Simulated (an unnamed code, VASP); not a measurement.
# Cross-check of Zn between VASP and the unnamed code, part 2 of 2

One calculation is typed for both programs; each brings its own data sets. How far apart do they land? Of the first pair: The structure shown is the start of the unnamed-code relaxation below; VASP solves that cell, so the two are compared at the walk's first step.

VASP 6.6.1 and the unnamed code.

So far. Step 3 (VASP: single point, LDA, start cell, pair 1): The run ends at a pressure of -2.68 GPa, with forces up to 0.28 eV/Å.

## 6. VASP: single point, LDA, relaxed cell, pair 2

Level of this step: LDA; plane waves and PAW (Zn) (VASP).

The same cell, functional (in two slightly different forms), mesh and smearing now go to VASP, with its own data sets.

File INCAR:

```
SYSTEM = Zn
PREC = Accurate
ENCUT = 400
EDIFF = 1E-06
NELM = 120
ISMEAR = 0
SIGMA = 0.1
LREAL = .FALSE.
ALGO = Normal
GGA = CA
NBANDS = 30
LORBIT = 11
LWAVE = .FALSE.
LCHARG = .FALSE.
ISIF = 2
LDIPOL = .TRUE.
IDIPOL = 3
DIPOL = 0.5 0.5 0.264
LVHAR = .TRUE.
LASPH = .TRUE.
GGA_COMPAT = .FALSE.
NELMDL = -8
KPAR = 2
```

File POSCAR:

```
Zn
1.0
    2.5378222243      0.0000000000      0.0000000000
   -1.2689111122      2.1978185166      0.0000000000
    0.0000000000      0.0000000000     38.6500371000
Zn
4
Direct
    0.3333333333      0.6666666667      0.1724922536
    0.6666666667      0.3333333333      0.2341575844
    0.3333333333      0.6666666667      0.2943024517
    0.6666666667      0.3333333333      0.3559677825
```

File KPOINTS:

```
Automatic mesh
0
Gamma
18 18 1
0 0 0
```

The projector-augmented-wave data sets are Zn (LDA family, release 64).

Started as:

```
$ mpirun -np 2 vasp_std
```

Numbers of over 12 decimals in the logs are rounded to 6 here.

The log of the run:

```text
[... set-up lines as in an earlier step ...]
 entering main loop
       N       E                     dE             d eps       ncg     rms          rms(c)
DAV:   1     0.252019457435E+03    0.25202E+03   -0.20136E+04  2308   0.138E+03
DAV:   2     0.996018718789E+01   -0.24206E+03   -0.23752E+03  2350   0.328E+02
DAV:   3    -0.757577662970E+01   -0.17536E+02   -0.17439E+02  2514   0.115E+02
DAV:   4    -0.780883136351E+01   -0.23305E+00   -0.23298E+00  2586   0.130E+01
[...]
DAV:  22    -0.716255187638E+01   -0.28671E-05   -0.19760E-07  1434   0.116E-02    0.453E-04
DAV:  23    -0.716255375130E+01   -0.18749E-05   -0.96236E-08  1398   0.494E-03    0.274E-04
DAV:  24    -0.716255445432E+01   -0.70302E-06   -0.19956E-08  1446   0.286E-03
   1 F= -.71625545E+01 E0= -.71608176E+01  d E =-.347374E-02
```

From OUTCAR (step 6):

```text
  Total        0.0934587      0.0934587     -0.0801478     -0.0000000      0.0000000      0.0000000
  in kB        0.6945882      0.6945882     -0.5956611     -0.0000000      0.0000000      0.0000000
  external PRESSURE =       0.2645051 kB  Pullay stress =       0.0000000 kB

 POSITION                                       TOTAL-FORCE (eV/Angst)
 -----------------------------------------------------------------------------------
     -0.00000      1.46521      6.66683         0.000000     -0.000000     -0.018017
      1.26891      0.73261      9.05020         0.000000     -0.000000     -0.003673
     -0.00000      1.46521     11.37480        -0.000000     -0.000000      0.003673
      1.26891      0.73261     13.75817        -0.000000      0.000000      0.018017
 -----------------------------------------------------------------------------------
    total drift:                               -0.000000      0.000000     -0.001021

  FREE ENERGIE OF THE ION-ELECTRON SYSTEM (eV)
  ---------------------------------------------------
  free  energy   TOTEN  =        -7.1625544543 eV

  energy  without entropy=       -7.1590807168  energy(sigma->0) =       -7.16081759

[... 1 part as in an earlier step ...]

[... 2 further parts left out ...]
[key lines of the parts left out:]
E-fermi :  -2.4696
```

The run ends at a pressure of 0.03 GPa, with forces up to 0.018 eV/Å.

## 7. Side by side

The largest component of a force difference here is 18 meV/Å. Where the cell holds vacuum, a pressure given here is an average over it and none of the material.

## 8. The unnamed code: relaxation, LDA

This run makes the geometry at which the two programs are then compared.

The structure compared here is the end of the unnamed-code relaxation.

File input.yaml:

```yaml
crystal:
  lattice:
    - [2.5378222243, 0.0, 0.0]
    - [-1.2689111122, 2.1978185166, 0.0]
    - [0.0, 0.0, 38.6500371]
  atoms:
    - { symbol: Zn, position: [0.3333333333, 0.6666666667, 0.1724922536] }
    - { symbol: Zn, position: [0.6666666667, 0.3333333333, 0.2341575844] }
    - { symbol: Zn, position: [0.3333333333, 0.6666666667, 0.2943024517] }
    - { symbol: Zn, position: [0.6666666667, 0.3333333333, 0.3559677825] }
  periodic: [true, true, false]
kpoints:
  mp_grid: { grid: [18, 18, 1] }
hamiltonian:
  xc: lda
  pseudopotentials: { kind: paw, paw: { folder: soft_1 }, xc_functional: pbe }
scf:
  occupations: { method: methfessel_paxton, width: 0.2 }
output:
  forces: true
  stress: true
  eigenvalues: true
  write_density: true
  write_potential: true
  elf: true
  volumetric_format: npy
relax:
  adjacent_minimum: "off"
  f_tol: 0.001
  max_steps: 60
  cell: { stress_2d_tol: 0.002 }
```

Started as:

```
$ dft run input.yaml --threads 8 --pin off --max-ram 16384MiB --backend cpu --events-out ev --progress --plain --runs-dir out
```

The log of the run:

```text
[...]
Crystal: 4 atoms, lattice volume = 215.577 Å³
Basis set: ecut = 420 eV, 4287 PW (Γ)
Bands: 29, of which v1, the nominal top of the filled ones, is band 24 counted from 1 (23 counted from 0)
Symmetry: 12 space group operations
[...]
k-points: 37 of 324
[...]
--- Relaxed structure (3 steps of the walk, 3 accepted, 1 SCFs on fresh bases) ---
[...]
cell:  # Å, volume = 215.5981 Å³
    - [2.537945, 2.8868870427993295e-11, 0]
    - [-1.268972, 2.197925, 0]
    - [0, 0, 38.6500371]
  atoms:
    - { symbol: Zn, position: [0.333333, 0.666667, 0.172519] }
    - { symbol: Zn, position: [0.666667, 0.333333, 0.234159] }
    - { symbol: Zn, position: [0.333333, 0.666667, 0.294301] }
    - { symbol: Zn, position: [0.666667, 0.333333, 0.355941] }
[key lines of the parts left out:]
SCF converged after 8 iterations
Free energy (F): -12984.710218 eV
Fermi energy:    -4.476334 eV
P = ½ c Tr σ = 0.0012 N/m
```

Wall time 11 s (8 threads of Arm Neoverse V2, shared host); peak memory 0.78 GiB.

## 9. VASP: single point, LDA, relaxed cell, pair 3

The same cell, functional (in two slightly different forms), mesh and smearing now go to VASP, with its own data sets.

Edit INCAR of step 6 so:

```diff
@@ -5,4 +5,4 @@
 NELM = 120
-ISMEAR = 0
-SIGMA = 0.1
+ISMEAR = 1
+SIGMA = 0.2
 LREAL = .FALSE.
```

File POSCAR:

```
Zn
1.0
    2.5379448995      0.0000000000      0.0000000000
   -1.2689724498      2.1979247564      0.0000000000
    0.0000000000      0.0000000000     38.6500371000
Zn
4
Direct
    0.3333333333      0.6666666667      0.1725189696
    0.6666666667      0.3333333333      0.2341586604
    0.3333333333      0.6666666667      0.2943013757
    0.6666666667      0.3333333333      0.3559410665
```

KPOINTS is that of step 6.

Started as:

```
$ mpirun -np 2 vasp_std
```

The log of the run:

```text
[... set-up lines as in an earlier step ...]
 entering main loop
       N       E                     dE             d eps       ncg     rms          rms(c)
DAV:   1     0.252848349566E+03    0.25285E+03   -0.20185E+04  2340   0.138E+03
DAV:   2     0.991855938046E+01   -0.24293E+03   -0.23848E+03  2376   0.328E+02
DAV:   3    -0.757716165568E+01   -0.17496E+02   -0.17425E+02  2520   0.114E+02
DAV:   4    -0.780691269262E+01   -0.22975E+00   -0.22968E+00  2586   0.130E+01
[...]
DAV:  22    -0.716062114548E+01   -0.32183E-05   -0.16043E-07  1416   0.116E-02    0.373E-04
DAV:  23    -0.716062292073E+01   -0.17752E-05   -0.64067E-08  1392   0.256E-03    0.183E-04
DAV:  24    -0.716062382549E+01   -0.90477E-06   -0.24717E-08  1368   0.102E-03
   1 F= -.71606238E+01 E0= -.71607724E+01  d E =0.445671E-03
```

Parts of OUTCAR (step 9):

```text
  Total        0.0901766      0.0901766     -0.0812682     -0.0000000     -0.0000000      0.0000000
  in kB        0.6701305      0.6701305     -0.6039299     -0.0000000     -0.0000000      0.0000000
  external PRESSURE =       0.2454437 kB  Pullay stress =       0.0000000 kB

 POSITION                                       TOTAL-FORCE (eV/Angst)
 -----------------------------------------------------------------------------------
     -0.00000      1.46528      6.66786        -0.000000      0.000000     -0.018166
      1.26897      0.73264      9.05024         0.000000     -0.000000     -0.003178
     -0.00000      1.46528     11.37476        -0.000000     -0.000000      0.003178
      1.26897      0.73264     13.75714         0.000000      0.000000      0.018166
 -----------------------------------------------------------------------------------
    total drift:                               -0.000000      0.000000     -0.001073

  FREE ENERGIE OF THE ION-ELECTRON SYSTEM (eV)
  ---------------------------------------------------
  free  energy   TOTEN  =        -7.1606238255 eV

  energy  without entropy=       -7.1610694968  energy(sigma->0) =       -7.16077238

[... 1 part as in an earlier step ...]

[... 2 further parts left out ...]
[key lines of the parts left out:]
E-fermi :  -2.4613
```

The run ends at a pressure of 0.02 GPa, with forces up to 0.018 eV/Å.

## 10. Side by side

What differs besides the data sets and the points named for the pairs above, as far as they apply: the cutoff is 420 eV in the unnamed code and 400 eV in VASP. Total energies have different zeros and are not compared.

The largest component of a force difference here is 18 meV/Å. Where the cell holds vacuum, a pressure given here is an average over it and none of the material.

## 11. Results

```yaml
r_m_s_force_difference_single_point_lda_start_cell_pair_1: 5.2 meV/Å
r_m_s_force_difference_single_point_lda_relaxed_cell_pair_2: 7.5 meV/Å
r_m_s_force_difference_single_point_lda_relaxed_cell_pair_3: 7.5 meV/Å
```

The r.m.s. force difference is 7.5 meV/Å (single point, LDA, relaxed cell, pair 3), within the 12 meV/Å picked in this series as the mark of a large difference. Such differences can come from data sets, numerical settings and the points named under the comparisons, not from the functional's error against experiment.

[Lines on the potential files, build, host, timing and source positions are cut from VASP's logs without a mark.]

[Logs are printed without paths, hosts, clocks, repeated set-up lines and the standing remarks that a program may print on its own settings, such as how far it seeks lower states.]

[Hosts, paths, dates, database ids (printed as entryN), source tags and the programs' standing remarks are cut or masked in the printed files.]

[VASP runs that did not converge can be left out without a line of their own.]
